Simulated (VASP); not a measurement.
A convergence study with VASP on MgTe (zinc blende): one setting is varied, all else stays as given below, so the limit is that of these other settings.

```
MgTe
1.0
    0.00000     3.21000     3.21000
    3.21000     0.00000     3.21000
    3.21000     3.21000     0.00000
Mg Te
1 1
Direct
  0.00000   0.00000   0.00000
  0.25000   0.25000   0.25000
```

Method: PBE GGA, VASP's PBE PAW potentials (set 64) (plane waves; VASP 6.6.1). The tightest run used: 550 eV cut-off, 16×16×16 Γ-centred mesh, tetrahedra with Blöchl corrections, potentials Mg Te.

Gaps are read on the run's mesh, which can miss a band edge.

Problem. The settings run are 3×3×3 mesh; 4×4×4 mesh; 5×5×5 mesh; 6×6×6 mesh; 7×7×7 mesh; 8×8×8 mesh; 9×9×9 mesh; 10×10×10 mesh; 11×11×11 mesh; 12×12×12 mesh; 13×13×13 mesh; 14×14×14 mesh; 15×15×15 mesh; 16×16×16 mesh. From which on does the energy per atom stay within 0.001 eV/atom of the tightest run?

Solution. From 6×6×6 mesh on: it is off by 0.0009 there and by no more than 0.001 in any finer run, while 5×5×5 mesh is off by 0.0034.
```
setting        E (eV/atom)  pressure (GPa)  gap on the mesh (eV)  irreducible k-points  difference judged (eV/atom)
-------------  -----------  --------------  --------------------  --------------------  ---------------------------
3×3×3 mesh         -3.1208            2.10                 2.486                     4                       0.0749
4×4×4 mesh         -3.1808            1.65                 2.498                     8                       0.0150
5×5×5 mesh         -3.1923            1.55                 2.502                    10                       0.0034
6×6×6 mesh         -3.1949            1.52                 2.503                    16                       0.0009
7×7×7 mesh         -3.1955            1.52                 2.503                    20                       0.0002
8×8×8 mesh         -3.1957            1.52                 2.503                    29                       0.0001
9×9×9 mesh         -3.1957            1.52                 2.503                    35                       0.0000
10×10×10 mesh      -3.1957            1.52                 2.503                    47                       0.0000
11×11×11 mesh      -3.1957            1.52                 2.503                    56                       0.0000
12×12×12 mesh      -3.1957            1.52                 2.503                    72                       0.0000
13×13×13 mesh      -3.1957            1.52                 2.503                    84                       0.0000
14×14×14 mesh      -3.1957            1.52                 2.503                   104                       0.0000
15×15×15 mesh      -3.1957            1.52                 2.503                   120                       0.0000
16×16×16 mesh      -3.1957            1.52                 2.503                   145                       0.0000
```

The compound is MgTe in the zinc blende structure, whereas wurtzite is the usual form. The cell was not relaxed at this level.
